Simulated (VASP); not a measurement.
Computed with LDA (Ceperley-Alder, Perdew-Zunger), VASP's LDA PAW potentials (set 64) (plane waves; VASP).

Input for VASP

### INCAR
```
# general
SYSTEM              = Ge
PREC                = Accurate
ENCUT               = 500
LREAL               = .FALSE.   # projection in real space or not
LASPH               = .TRUE.

# electronic loop
EDIFF               = 1E-6   # SCF stop (eV)
NELM                = 100   # most electronic steps
ALGO                = Normal   # blocked Davidson
LMAXMIX             = 4   # l cut-off of mixed one-centre charges

# smearing
ISMEAR              = 1   # Methfessel-Paxton
SIGMA               = 0.1   # width (eV)

# ions
IBRION              = 2
NSW                 = 30
ISIF                = 3   # ions, shape and volume
EDIFFG              = -0.01   # ionic stop

# output
LWAVE               = .FALSE.
LCHARG              = .FALSE.

# other
LATTICE_CONSTRAINTS = .FALSE. .FALSE. .TRUE.
```

**POSCAR**
```
Ge
1.0
  4.0180249572   0.0000000000   0.0000000000
  0.0000000000   3.9782425319   0.0000000000
  0.0000000000   0.0000000000   5.5826296251
Ge
4
Direct
  0.0000000000   0.0000000000   0.0000000000
  0.5000000000   0.0000000000   0.2500000000
  0.5000000000   0.5000000000   0.5000000000
  0.0000000000   0.5000000000   0.7500000000
```

KPOINTS:
```
Automatic mesh
0
Gamma
8 8 6
0 0 0
```

POTCAR, in this order: Ge_d (LDA.64 set). Program: vasp_std.

Output of the run:

File OSZICAR:
```
       N       E                     dE             d eps       ncg     rms          rms(c)
DAV:   1     0.483618135608E+03    0.48362E+03   -0.28720E+04  7329   0.453E+03
DAV:   2     0.604106985540E+02   -0.42321E+03   -0.41710E+03  6608   0.820E+02
DAV:   3    -0.172434138188E+02   -0.77654E+02   -0.76851E+02  7495   0.212E+02
DAV:   4    -0.210536209997E+02   -0.38102E+01   -0.38044E+01  7467   0.563E+01
DAV:   5    -0.211318279665E+02   -0.78207E-01   -0.78185E-01  7694   0.892E+00    0.477E+00
DAV:   6    -0.208926344779E+02    0.23919E+00   -0.11644E-01  7547   0.238E+00    0.274E+00
DAV:   7    -0.207699396536E+02    0.12269E+00   -0.20158E-01  7020   0.251E+00    0.190E-01
DAV:   8    -0.207715555149E+02   -0.16159E-02   -0.13619E-02  7876   0.106E+00    0.877E-02
DAV:   9    -0.207716871228E+02   -0.13161E-03   -0.25075E-04  8074   0.105E-01    0.229E-02
DAV:  10    -0.207716796451E+02    0.74778E-05   -0.19777E-05  8295   0.605E-02    0.126E-02
DAV:  11    -0.207716794962E+02    0.14881E-06   -0.29667E-06  5673   0.194E-02
   1 F= -.20771679E+02 E0= -.20771669E+02  d E =-.207717E+02
       N       E                     dE             d eps       ncg     rms          rms(c)
DAV:   1    -0.207762397483E+02   -0.45601E-02   -0.39184E-01  9812   0.539E+00    0.400E-01
DAV:   2    -0.207737962722E+02    0.24435E-02   -0.10086E-02  7755   0.148E+00    0.223E-01
DAV:   3    -0.207725718468E+02    0.12244E-02   -0.25504E-03  9009   0.742E-01    0.438E-02
DAV:   4    -0.207725580086E+02    0.13838E-04   -0.59950E-04  7137   0.330E-01    0.230E-02
DAV:   5    -0.207725519840E+02    0.60246E-05   -0.27623E-05  8911   0.651E-02    0.894E-03
DAV:   6    -0.207725521150E+02   -0.13103E-06   -0.39279E-06  6741   0.241E-02
   2 F= -.20772552E+02 E0= -.20772520E+02  d E =-.872619E-03
```

File OUTCAR:
```
------------------------ aborting loop because EDIFF is reached ----------------------------------------
  FORCE on cell =-STRESS in cart. coord.  units (eV):
  Direction    XX          YY          ZZ          XY          YZ          ZX
  --------------------------------------------------------------------------------------
  Total       -0.6185593      0.0101628      0.0163263      0.0000000      0.0000000      0.0000000
  in kB      -11.0811593      0.1820615      0.2924763      0.0000000      0.0000000      0.0000000
  external PRESSURE =      -3.5355405 kB  Pullay stress =       0.0000000 kB
  volume of cell :       89.43
      direct lattice vectors                 reciprocal lattice vectors
     4.018024957  0.000000000  0.000000000     0.248878494  0.000000000  0.000000000
     0.000000000  3.978242532  0.000000000     0.000000000  0.251367279  0.000000000
     0.000000000  0.000000000  5.595035108     0.000000000  0.000000000  0.178729888
 POSITION                                       TOTAL-FORCE (eV/Angst)
 -----------------------------------------------------------------------------------
      4.01802      3.97824      0.00422         0.000000      0.000000     -0.003091
      2.00901      3.97824      1.39453         0.000000     -0.000000      0.003091
      2.00901      1.98912      2.80174         0.000000     -0.000000     -0.003091
      4.01802      1.98912      4.19205         0.000000     -0.000000      0.003091
 -----------------------------------------------------------------------------------
    total drift:                                0.000000     -0.000000     -0.000000
  FREE ENERGIE OF THE ION-ELECTRON SYSTEM (eV)
  ---------------------------------------------------
  free  energy   TOTEN  =       -20.7725521150 eV

  energy  without entropy=      -20.7724557940  energy(sigma->0) =      -20.77252001

 reached required accuracy - stopping structural energy minimisation
```
(Selected blocks of OUTCAR.)

CONTCAR:
```
Ge
   1.00000000000000
     4.0180249571999997    0.0000000000000000    0.0000000000000000
     0.0000000000000000    3.9782425318999999    0.0000000000000000
     0.0000000000000000    0.0000000000000000    5.5950351076805154
  Ge
     4
Direct
     1.0000000000000000    1.0000000000000000    0.0007550865017103
     0.5000000000000000    1.0000000000000000    0.2492449134982897
     0.5000000000000000    0.5000000000000000    0.5007550865017103
     1.0000000000000000    0.5000000000000000    0.7492449134982897
```

The compound is Ge in the diamond structure. This cell is a film held at an in-plane strain of +1 % and +0 %. Symmetry was kept, so distortions that lower it aren't found.
